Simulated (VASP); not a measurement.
**InPt2: relaxation of cell and atoms with PBE**

Crystal: InPt2.

```
In Pt
1.0
     0.00000    3.10139    3.10139
     3.10139    0.00000    3.10139
     3.10139    3.10139    0.00000
In Pt
1 2
Direct
  0.00000 0.00000 0.00000
  0.25000 0.25000 0.25000
  0.75000 0.75000 0.75000
```

The cell was built by a generator and needn't be a form met in nature.


```
Program                : VASP 6.6.1
Task                   : relaxation of cell and atoms
Functional             : PBE
Potentials or basis    : VASP PAW PBE potentials, release 64 (In_d, Pt)
Cutoff                 : 600 eV
k mesh                 : 14 × 14 × 14
Occupations            : gaussian, width 0.1 eV
Spin                   : no spin polarisation
Dipole correction      : no
Further INCAR settings : ALGO = Fast; EDIFF = 1e-06; IBRION = 2; EDIFFG = -0.01; NSW = 100; ISIF = 3
```

* Relaxed volume: 19.91 Å³/atom
* Relaxed cell: a = 4.388 Å, b = 4.388 Å, c = 4.388 Å, α = 60.00°, β = 60.00°, γ = 60.00°
* Space group after relaxing (to 0.05 Å): Fm-3m (No. 225)
* Energy gained by relaxing: 0.0 meV/atom
* Ionic steps: 3
* Pressure after relaxing: 0.0 GPa
* Band gap on the k mesh: none (metal or under the smearing width)

Final structure:
```
In Pt
1.0
     0.00000    3.10281    3.10281
     3.10281    0.00000    3.10281
     3.10281    3.10281    0.00000
In Pt
1 2
Direct
  0.00000 0.00000 0.00000
  0.25000 0.25000 0.25000
  0.75000 0.75000 0.75000
```

Levels at points of the mesh, in eV from the Fermi level:
```
           k point  band 14  band 15  band 16  band 17  band 18  band 19
(0.00, 0.00, 0.00)    -0.98    -0.09    -0.09     5.55     5.73     5.73
(0.50, 0.00, 0.00)    -2.14    -1.88    -1.88    -1.44     5.29     5.42
(0.50, 0.50, 0.00)    -1.68    -1.04    -0.16     0.58     0.59     0.59
```

Run time: 4.1 min on 1 thread of Intel(R) Xeon(R) Platinum 8488C (Sapphire Rapids), with other jobs on the host, peak memory 0.33 GiB.

Spin-orbit coupling is left out, which matters for the levels of Pt.
